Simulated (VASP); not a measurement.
Computed with PBEsol GGA, VASP's PBE PAW potentials (set 64) (plane waves; VASP).

Input for VASP

**POSCAR**
```
BaO2
1.0
 -1.9153590000   1.9153590000   3.4425470000
  1.9153590000  -1.9153590000   3.4425470000
  1.9153590000   1.9153590000  -3.4425470000
Ba O
1 2
Cart
  0.0000000000   0.0000000000   0.0000000000
  0.0000000000  -0.0000000000   2.6966159160
 -0.0000000000   0.0000000000   4.1884780840
```

INCAR:
```
SYSTEM = BaO2
PREC = Accurate
ENCUT = 400
EDIFF = 1E-6
NELM = 100
ALGO = Normal
LREAL = .FALSE.
LASPH = .TRUE.
ISMEAR = -1
SIGMA = 0.02
GGA = PS
LMAXMIX = 4
LWAVE = .FALSE.
LCHARG = .FALSE.
ISIF = 2
```

KPOINTS:
```
Automatic mesh
0
gamma
  12 12 12
```

POTCAR, in this order: Ba_sv O (PBE.64 set). Program: vasp_std.

Output of the run:

### OSZICAR
```
       N       E                     dE             d eps       ncg     rms          rms(c)
DAV:   1     0.110904678329E+03    0.11090E+03   -0.10270E+04  4905   0.112E+03
DAV:   2    -0.148800715558E+02   -0.12578E+03   -0.12255E+03  6486   0.245E+02
DAV:   3    -0.196945810832E+02   -0.48145E+01   -0.48059E+01  6845   0.549E+01
DAV:   4    -0.197523481270E+02   -0.57767E-01   -0.57757E-01  6217   0.540E+00
DAV:   5    -0.197539695595E+02   -0.16214E-02   -0.16214E-02  6839   0.625E-01    0.917E+00
DAV:   6    -0.184458666600E+02    0.13081E+01   -0.52719E+00  5968   0.147E+01    0.495E+00
DAV:   7    -0.183424086869E+02    0.10346E+00   -0.20925E-01  5877   0.404E+00    0.238E+00
DAV:   8    -0.183182197481E+02    0.24189E-01   -0.67068E-02  6542   0.255E+00    0.297E-01
DAV:   9    -0.183195526463E+02   -0.13329E-02   -0.72399E-03  6283   0.657E-01    0.103E-01
DAV:  10    -0.183197059560E+02   -0.15331E-03   -0.71291E-04  6116   0.200E-01    0.338E-02
DAV:  11    -0.183197884333E+02   -0.82477E-04   -0.10382E-04  6213   0.830E-02    0.877E-03
DAV:  12    -0.183197913284E+02   -0.28951E-05   -0.93906E-06  6629   0.201E-02    0.282E-03
DAV:  13    -0.183197911100E+02    0.21839E-06   -0.12887E-06  4622   0.888E-03
   1 F= -.18319791E+02 E0= -.18319791E+02  d E =-.139831E-12
```

File OUTCAR:
```
------------------------ aborting loop because EDIFF is reached ----------------------------------------
  FORCE on cell =-STRESS in cart. coord.  units (eV):
  Direction    XX          YY          ZZ          XY          YZ          ZX
  --------------------------------------------------------------------------------------
  Total       -1.9824138     -1.9824138     -1.7656419      0.0000000      0.0000000      0.0000000
  in kB      -62.8730676    -62.8730676    -55.9980594      0.0000000      0.0000000      0.0000000
  external PRESSURE =     -60.5813982 kB  Pullay stress =       0.0000000 kB
  volume of cell :       50.52
      direct lattice vectors                 reciprocal lattice vectors
    -1.915359000  1.915359000  3.442547000     0.000000000  0.261047668  0.145241300
     1.915359000 -1.915359000  3.442547000     0.261047668  0.000000000  0.145241300
     1.915359000  1.915359000 -3.442547000     0.261047668  0.261047668  0.000000000
  FREE ENERGIE OF THE ION-ELECTRON SYSTEM (eV)
  ---------------------------------------------------
  free  energy   TOTEN  =       -18.3197911100 eV

  energy  without entropy=      -18.3197911100  energy(sigma->0) =      -18.31979111
```
(Selected blocks of OUTCAR.)

At this cut-off the stress carries a Pulay error, which pulls relaxed volumes low.

The structure comes from a computed database's BaO2 entry; how it stands against other phases isn't given here. The cell was not relaxed at this level.
